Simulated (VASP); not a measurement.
Method: PBE GGA, VASP's PBE PAW potentials (set 64) (plane waves; VASP).

A VASP calculation is set up with these files.

**INCAR**
```
SYSTEM = TiN
PREC = Accurate
ENCUT = 620
EDIFF = 1E-6
NELM = 100
ALGO = Normal
LREAL = .FALSE.
LASPH = .TRUE.
ISMEAR = 1
SIGMA = 0.1
GGA = PE
LMAXMIX = 4
LWAVE = .FALSE.
LCHARG = .FALSE.
IBRION = 2
ISIF = 3
NSW = 40
EDIFFG = -0.02
PSTRESS = 50
```

POSCAR:
```
TiN
1
   -0.0000000000     2.1119017776     2.1119017776
    2.1119017776     0.0000000000     2.1119017776
    2.1119017776     2.1119017776    -0.0000000000
Ti N
1 1
Direct
  0.0000000000   0.0000000000   0.0000000000
  0.5000000000   0.5000000000   0.5000000000
```

KPOINTS:
```
kpoints
0
Gamma
 15 15 15
0 0 0
```

POTCAR, in this order: Ti_sv N (PBE.64 set). Program: vasp_std.

Question: What will the output report for the number of irreducible k-points (NKPTS), largest plane-wave count, number of space-group operations, FFT grid (NGX, NGY, NGZ)?

Answer: 
```yaml
number of irreducible k-points (NKPTS): 120
largest_plane_wave_count: 680
number_of_space_group_operations: 48
FFT grid (NGX, NGY, NGZ): 24 × 24 × 24
```

The compound is TiN in the rock salt structure. It was relaxed first under an external pressure of 5 GPa. The electron count is odd and the run is not spin-polarised, which forces a metal.
